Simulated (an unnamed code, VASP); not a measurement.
# ZrS2 in two plane-wave programs, part 2 of 2

One calculation is typed for both programs; each brings its own data sets. How far apart do they land? The structure shown is the end of the unnamed-code relaxation below.

VASP 6.6.1 and the unnamed code.

So far. Step 3 (VASP: single point, PBE with D3(BJ), pair 1): The run ends at a pressure of -0.02 GPa, with forces up to 0.0062 eV/Å.

**6. VASP: single point, PBE with D3(BJ), pair 2**

Level of this step: PBE with D3(BJ); plane waves and PAW (Zr_sv, S) (VASP).

The same cell, functional, mesh and smearing now go to VASP, with its own data sets.

Input file INCAR:

```
SYSTEM = ZrS2
PREC = Accurate
ENCUT = 500
EDIFF = 1E-06
NELM = 120
ISMEAR = -1
SIGMA = 0.02
LREAL = .FALSE.
ALGO = Normal
GGA = PE
IVDW = 12
NBANDS = 30
LASPH = .TRUE.
LORBIT = 11
LWAVE = .FALSE.
LCHARG = .FALSE.
ISIF = 2
GGA_COMPAT = .FALSE.
EFERMI = MIDGAP
KPAR = 2
```

Input file POSCAR:

```
ZrS2
1.0
    3.6417726985      0.0000000000      0.0000000000
   -1.8208863492      3.1538676717      0.0000000000
    0.0000000000      0.0000000000     23.5484500000
Zr S
2 4
Direct
    0.9999999810      0.0000000190      0.3781291752
    0.0000000190      0.9999999810      0.6218708248
    0.6666666471      0.3333333529      0.3160670485
    0.6666666858      0.3333333142      0.5599357532
    0.3333333142      0.6666666858      0.4400642468
    0.3333333529      0.6666666471      0.6839329515
```

Input file KPOINTS:

```
Automatic mesh
0
Gamma
11 11 2
0 0 0
```

Potentials, in the order of the species: Zr_sv and S (PBE family, release 64).

Started as:

```
mpirun -np 2 vasp_std
```

Numbers of over 12 decimals in the logs are rounded to 6 here.

What it wrote:

```text
[banner, memory and clock lines left out]
running    2 mpi-ranks, on    1 nodes
[...]
LDA part: xc-table for (Slater+PW92), standard interpolation
 POSCAR, INCAR and KPOINTS ok, starting setup
[...]
entering main loop
       N       E                     dE             d eps       ncg     rms          rms(c)
DAV:   1     0.434611331367E+03    0.43461E+03   -0.21410E+04  2088   0.130E+03
DAV:   2    -0.156896896105E+01   -0.43618E+03   -0.42540E+03  2594   0.336E+02
DAV:   3    -0.436539436252E+02   -0.42085E+02   -0.41512E+02  2880   0.932E+01
DAV:   4    -0.468423158848E+02   -0.31884E+01   -0.31821E+01  3256   0.226E+01
[...]
DAV:  22    -0.427998572282E+02   -0.22687E-05   -0.89060E-08  1068   0.794E-04    0.566E-04
DAV:  23    -0.427998610144E+02   -0.37862E-05   -0.29591E-07  1264   0.106E-03    0.658E-04
DAV:  24    -0.427998612293E+02   -0.21495E-06   -0.31807E-08   960   0.564E-04
   1 F= -.44608415E+02 E0= -.44608415E+02  d E =-.491265E-12
```

From OUTCAR (step 6):

```text
 Edisp (eV)   -1.80855

  Total      -0.05466    -0.05466    -0.02483    -0.00000     0.00000    -0.00000
  in kB      -0.32376    -0.32376    -0.14706    -0.00000     0.00000    -0.00000
  external pressure =       -0.26 kB  Pullay stress =        0.00 kB

 POSITION                                       TOTAL-FORCE (eV/Angst)
 -----------------------------------------------------------------------------------
      3.64177      0.00000      8.90436        -0.000000      0.000000     -0.000243
     -1.82089      3.15387     14.64409         0.000000      0.000000      0.000243
      1.82089      1.05129      7.44289         0.000000      0.000000     -0.006148
      1.82089      1.05129     13.18562         0.000000      0.000000     -0.005153
     -0.00000      2.10258     10.36283        -0.000000      0.000000      0.005153
      0.00000      2.10258     16.10556        -0.000000      0.000000      0.006148
 -----------------------------------------------------------------------------------
    total drift:                               -0.000000     -0.000000     -0.000000

  FREE ENERGIE OF THE ION-ELECTRON SYSTEM (eV)
  ---------------------------------------------------
  free  energy   TOTEN  =       -44.6084147325 eV

  energy  without entropy=      -44.6084147325  energy(sigma->0) =      -44.60841473

[... 3 further parts left out ...]
[key lines of the parts left out:]
E-fermi :  -0.3553
```

The run ends at a pressure of -0.03 GPa, with forces up to 0.0061 eV/Å.

**7. Comparison**

Both answers:

| quantity | unnamed code | VASP | difference |
| --- | --- | --- | --- |
| pressure (GPa) | 0.00 | -0.03 | +0.02 |
| gap on the k mesh (eV) | 1.030 | 1.028 | +0.002 |

The largest component of a force difference here is 6 meV/Å. A gap on the mesh is an upper bound, since the band edges may lie between its points. Where the cell holds vacuum, a pressure given here is an average over it and none of the material.

**8. The unnamed code: relaxation, PBE with D3(BJ)**

This run makes the geometry at which the two programs are then compared. This pair takes another cell of the material, with 12 atoms against 6 for the pair before.

The structure compared here is the end of the unnamed-code relaxation.

Input file input.yaml:

```yaml
crystal:
  lattice:
    - [3.6215, 0.0, 0.0]
    - [-1.81075, 3.136311, 0.0]
    - [0.0, 0.0, 34.84845]
  atoms:
    - { symbol: Zr, position: [0.0, 0.0, 0.2568041] }
    - { symbol: Zr, position: [0.0, 0.0, 0.4189347] }
    - { symbol: Zr, position: [0.0, 0.0, 0.5810653] }
    - { symbol: Zr, position: [0.0, 0.0, 0.7431959] }
    - { symbol: S, position: [0.66666667, 0.33333333, 0.21521761] }
    - { symbol: S, position: [0.66666667, 0.33333333, 0.3773482] }
    - { symbol: S, position: [0.33333333, 0.66666667, 0.2983906] }
    - { symbol: S, position: [0.66666667, 0.33333333, 0.5394788] }
    - { symbol: S, position: [0.33333333, 0.66666667, 0.4605212] }
    - { symbol: S, position: [0.66666667, 0.33333333, 0.7016094] }
    - { symbol: S, position: [0.33333333, 0.66666667, 0.6226518] }
    - { symbol: S, position: [0.33333333, 0.66666667, 0.78478239] }
kpoints:
  mp_grid: { grid: [11, 11, 1] }
scf:
  occupations: { method: fermi_dirac, width: 0.02 }
hamiltonian:
  xc: pbe
  pseudopotentials: { kind: paw, paw: { folder: soft_1 } }
  dispersion: d3bj
basis:
  ecutwfc: 600
output:
  forces: true
  stress: true
relax:
  f_tol: 0.005
  max_steps: 70
  cell: { stress_tol: 0.02, p_target: 0, fix: [c, alpha, beta, gamma] }
```

Started as:

```
dft run input.yaml --threads 8 --pin off --max-ram 18432MiB --backend cpu --events-out ev --progress --plain --runs-dir out
```

What it wrote:

```text
[...]
Crystal: 12 atoms, lattice volume = 395.814 Å³
Basis set: ecut = 600 eV, 13201 PW (Γ), exchange–correlation on 60×60×576 points (8 copies of the dense FFT grid, shifted against one another)
Bands: 60, of which v1, the nominal top of the filled ones, is band 48 counted from 1 (47 counted from 0)
Symmetry: 4 space group operations
k-points: 36 of 121
[...]
- { symbol: S, position: [0.666667, 0.333333, 0.211400] }
    - { symbol: S, position: [0.666667, 0.333333, 0.376004] }
    - { symbol: S, position: [0.333333, 0.666667, 0.295272] }
    - { symbol: S, position: [0.666667, 0.333333, 0.540245] }
    - { symbol: S, position: [0.333333, 0.666667, 0.459755] }
    - { symbol: S, position: [0.666667, 0.333333, 0.704728] }
    - { symbol: S, position: [0.333333, 0.666667, 0.623996] }
    - { symbol: S, position: [0.333333, 0.666667, 0.788600] }
[key lines of the parts left out:]
SCF converged after 9 iterations
Free energy (F): -23974.468523 eV
Fermi energy:    3.249971 eV
P = ⅓ Tr σ = -0.0054 GPa (-0.054 kbar)
```

Together with a second run for the bands and any earlier pass of the relaxation (not shown), it took 4 min on 8 threads of Arm Neoverse N1, shared host.

**9. VASP: single point, PBE with D3(BJ), pair 3**

The same cell, functional, mesh and smearing now go to VASP, with its own data sets.

INCAR: that of step 6 with these lines changed.

```diff
@@ -11,3 +11,3 @@
 IVDW = 12
-NBANDS = 30
+NBANDS = 60
 LASPH = .TRUE.
```

Input file POSCAR:

```
ZrS2
1.0
    3.6383288842      0.0000000000      0.0000000000
   -1.8191644421      3.1508852411      0.0000000000
    0.0000000000      0.0000000000     34.8484500000
Zr S
4 8
Direct
    0.9999999971      0.0000000029      0.2533803104
    0.9999999979      0.0000000021      0.4178808201
    0.0000000021      0.9999999979      0.5821191799
    0.0000000029      0.9999999971      0.7466196896
    0.6666666628      0.3333333372      0.2114000174
    0.6666666646      0.3333333354      0.3760036389
    0.3333333302      0.6666666698      0.2952715352
    0.6666666682      0.3333333318      0.5402445283
    0.3333333318      0.6666666682      0.4597554717
    0.6666666698      0.3333333302      0.7047284648
    0.3333333354      0.6666666646      0.6239963611
    0.3333333372      0.6666666628      0.7885999826
```

Input file KPOINTS:

```
Automatic mesh
0
Gamma
11 11 1
0 0 0
```

Started as:

```
mpirun -np 2 vasp_std
```

What it wrote:

```text
[banner, memory and clock lines left out]
running    2 mpi-ranks, on    1 nodes
[...]
LDA part: xc-table for (Slater+PW92), standard interpolation
 POSCAR, INCAR and KPOINTS ok, starting setup
[...]
entering main loop
       N       E                     dE             d eps       ncg     rms          rms(c)
DAV:   1     0.869360268130E+03    0.86936E+03   -0.44274E+04  2056   0.137E+03
DAV:   2    -0.118544588865E+01   -0.87055E+03   -0.84545E+03  2412   0.358E+02
DAV:   3    -0.854721493022E+02   -0.84287E+02   -0.82471E+02  2672   0.959E+01
DAV:   4    -0.932808087847E+02   -0.78087E+01   -0.77905E+01  3280   0.263E+01
[...]
DAV:  22    -0.855365391147E+02   -0.10674E-04   -0.39281E-07  1224   0.115E-03    0.190E-03
DAV:  23    -0.855365462463E+02   -0.71316E-05   -0.39799E-07  1256   0.930E-04    0.124E-03
DAV:  24    -0.855365467510E+02   -0.50464E-06   -0.39450E-08   992   0.456E-04
   1 F= -.89519260E+02 E0= -.89519260E+02  d E =-.111424E-10
```

Parts of OUTCAR (step 9):

```text
 Edisp (eV)   -3.98271

  Total      -0.10993    -0.10993    -0.05788     0.00000     0.00000     0.00000
  in kB      -0.44087    -0.44087    -0.23212     0.00000     0.00000     0.00000
  external pressure =       -0.37 kB  Pullay stress =        0.00 kB

 POSITION                                       TOTAL-FORCE (eV/Angst)
 -----------------------------------------------------------------------------------
      3.63833      0.00000      8.82991        -0.000000     -0.000000      0.000084
      3.63833      0.00000     14.56250        -0.000000     -0.000000      0.000188
     -1.81916      3.15089     20.28595         0.000000      0.000000     -0.000188
     -1.81916      3.15089     26.01854         0.000000      0.000000     -0.000084
      1.81916      1.05030      7.36696         0.000000     -0.000000     -0.007356
      1.81916      1.05030     13.10314        -0.000000      0.000000     -0.003904
     -0.00000      2.10059     10.28976         0.000000      0.000000      0.006823
      1.81916      1.05030     18.82668        -0.000000      0.000000     -0.003846
     -0.00000      2.10059     16.02177        -0.000000     -0.000000      0.003846
      1.81916      1.05030     24.55869        -0.000000     -0.000000     -0.006823
      0.00000      2.10059     21.74531         0.000000      0.000000      0.003904
      0.00000      2.10059     27.48149        -0.000000      0.000000      0.007356
 -----------------------------------------------------------------------------------
    total drift:                               -0.000000     -0.000000      0.000000

  FREE ENERGIE OF THE ION-ELECTRON SYSTEM (eV)
  ---------------------------------------------------
  free  energy   TOTEN  =       -89.5192596984 eV

  energy  without entropy=      -89.5192596984  energy(sigma->0) =      -89.51925970

[... 3 further parts left out ...]
[key lines of the parts left out:]
E-fermi :   1.6037
```

The run ends at a pressure of -0.04 GPa, with forces up to 0.0074 eV/Å.

**10. Side by side**

Both answers:

| quantity | unnamed code | VASP | difference |
| --- | --- | --- | --- |
| pressure (GPa) | -0.01 | -0.04 | +0.03 |
| gap on the k mesh (eV) | 0.914 | 0.918 | -0.004 |

The largest component of a force difference here is 6 meV/Å. A gap on the mesh is an upper bound, since the band edges may lie between its points. Where the cell holds vacuum, a pressure given here is an average over it and none of the material.

**11. Summary of results**

| Item | Value |
| --- | --- |
| difference in gap on the k mesh (single point, PBE with D3(BJ), pair 1) | 0.0025 eV |
| difference in gap on the k mesh (single point, PBE with D3(BJ), pair 2) | 0.0018 eV |
| difference in gap on the k mesh (single point, PBE with D3(BJ), pair 3) | -0.0036 eV |

What this shows: The difference in gap on the k mesh is -0.0036 eV (single point, PBE with D3(BJ), pair 3), within the 0.08 eV picked in this series as the mark of a large difference. Such differences can come from data sets, numerical settings and the points named under the comparisons, not from the functional's error against experiment.

[Lines on the potential files, build, host, timing and source positions are cut from VASP's logs without a mark.]

[Logs are printed without paths, hosts, clocks, repeated set-up lines and the standing remarks that a program may print on its own settings, such as how far it seeks lower states.]

[Hosts, paths, dates, database ids (printed as entryN), source tags and the programs' standing remarks are cut or masked in the printed files.]

[VASP runs that did not converge can be left out without a line of their own.]
